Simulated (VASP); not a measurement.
Given:

```yaml
crystal:
  lattice:
    - [1.72579, 0.99638, 4.98834]
    - [-1.72579, 0.99638, 4.98834]
    - [0.00000, -1.99277, 4.98834]
  atoms:
    - { symbol: Na, position: [0.49653, 0.49653, 0.49653] }
    - { symbol: C, position: [0.99868, 0.99868, 0.99868] }
    - { symbol: N, position: [0.07782, 0.07782, 0.07782] }
    - { symbol: O, position: [0.91697, 0.91697, 0.91697] }
```

Calculation: LDA (Ceperley-Alder, Perdew-Zunger), VASP's LDA PAW potentials (set 64) (plane waves; VASP). Settings: 520 eV cut-off, Gaussian smearing of 0.050 eV, potentials Na_pv C N O.

**Question.** Give the energies of bands 6 to 14 at the high-symmetry points, in eV from the valence-band maximum.

**Answer.** 
```json
[
 {"band": "6", "Γ": "-6.90", "T": "-6.52", "H2": "-6.37", "L": "-6.44", "S0": "-6.37", "F": "-6.38"},
 {"band": "7", "Γ": "-3.97", "T": "-4.03", "H2": "-5.01", "L": "-5.42", "S0": "-4.97", "F": "-5.30"},
 {"band": "8", "Γ": "-3.97", "T": "-4.03", "H2": "-4.85", "L": "-4.25", "S0": "-4.91", "F": "-4.29"},
 {"band": "9", "Γ": "-3.17", "T": "-3.73", "H2": "-3.08", "L": "-3.04", "S0": "-3.05", "F": "-3.16"},
 {"band": "10", "Γ": "-0.20", "T": "0.00", "H2": "-1.20", "L": "-1.24", "S0": "-1.20", "F": "-1.56"},
 {"band": "11", "Γ": "-0.20", "T": "0.00", "H2": "-0.79", "L": "-0.45", "S0": "-0.83", "F": "-0.28"},
 {"band": "12", "Γ": "4.27", "T": "4.87", "H2": "6.55", "L": "5.84", "S0": "6.47", "F": "6.37"},
 {"band": "13", "Γ": "8.01", "T": "7.63", "H2": "6.69", "L": "7.75", "S0": "6.78", "F": "7.30"},
 {"band": "14", "Γ": "8.01", "T": "7.63", "H2": "10.09", "L": "7.78", "S0": "9.99", "F": "8.18"}
]
```

The gap is indirect, 4.27 eV, from the valence maximum at T to the conduction minimum at Γ.

The structure comes from a computed database's NaCNO entry (R3m); how it stands against other phases isn't given here. It was relaxed first, which changed the volume by -13 %.
